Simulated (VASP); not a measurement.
Take Si (space group P6_3/mmc), without spin-orbit terms, in VASP with PAW potentials, and its band gap.  mBJ is a potential without an energy functional, so only the levels count.

Problem. One run gives 0.29 eV. Which level is it?
(A) HSE06 (PBE cell)
(B) PBEsol (own cell)
(C) r2SCAN (own cell)
(D) mBJ (TB09) (PBE cell)

Solution. B, PBEsol (own cell).  The others give 1.15 (mBJ (TB09) (PBE cell)), 0.62 (r2SCAN (own cell)), 1.02 (HSE06 (PBE cell)).

Only levels that ran to the end are used. Left out are those held back, those with too coarse a band path, GW runs whose mesh misses a band edge, hybrids' fits of cells that aren't cubic and levels without matching references; a question may draw on a part of the rest.

The structure comes from a computed database's Si entry (P6_3/mmc); how it stands against other phases isn't given here.
